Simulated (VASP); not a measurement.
Method: LDA (Ceperley-Alder, Perdew-Zunger), VASP's LDA PAW potentials (set 64) (plane waves; VASP).

VASP ran on this input.

**KPOINTS**
```
Automatic mesh
0
Gamma
15 15 15
0 0 0
```

### POSCAR
```
Na
1
   -1.7380029227     1.7380029227     1.7380029227
    1.7380029227    -1.7380029227     1.7380029227
    1.7380029227     1.7380029227    -1.7380029227
Na
1
Direct
  0.0000000000   0.0000000000   0.0000000000
```

INCAR:
```
SYSTEM = Na
PREC = Accurate
ENCUT = 500
EDIFF = 1E-6
NELM = 100
ALGO = Normal
LREAL = .FALSE.
LASPH = .TRUE.
ISMEAR = 1
SIGMA = 0.1
LWAVE = .FALSE.
LCHARG = .FALSE.
IBRION = 2
ISIF = 3
NSW = 40
EDIFFG = -0.02
PSTRESS = 100
```

POTCAR, in this order: Na_pv (LDA.64 set). Program: vasp_std.

Question: Predict the energy per atom (σ→0), pressure, band gap (on the k-mesh).

Answer: 
- energy per atom (σ→0) = -1.186 eV/atom
- band gap (on the k-mesh) = none (metal, semimetal or under 0.01 eV)
- pressure = 9.93 GPa

### OSZICAR
```
...
DAV:   3    -0.119362744572E+01   -0.24766E+00   -0.24766E+00  2086   0.213E+01
DAV:   4    -0.119497009741E+01   -0.13427E-02   -0.13426E-02  2065   0.145E+00
DAV:   5    -0.119498218012E+01   -0.12083E-04   -0.12083E-04  2156   0.108E-01    0.361E-01
DAV:   6    -0.118979305544E+01    0.51891E-02   -0.15593E-03  2023   0.733E-01    0.222E-01
DAV:   7    -0.118656667605E+01    0.32264E-02   -0.19620E-03  2261   0.706E-01    0.263E-02
DAV:   8    -0.118653784178E+01    0.28834E-04   -0.11704E-04  1778   0.255E-01    0.305E-03
DAV:   9    -0.118653810236E+01   -0.26058E-06   -0.63942E-07  1106   0.133E-02
   1 F= 0.12415471E+00 E0= 0.12426823E+00  d E =0.124155E+00
```

The compound is Na in the bcc structure. It was relaxed first under an external pressure of 10 GPa.
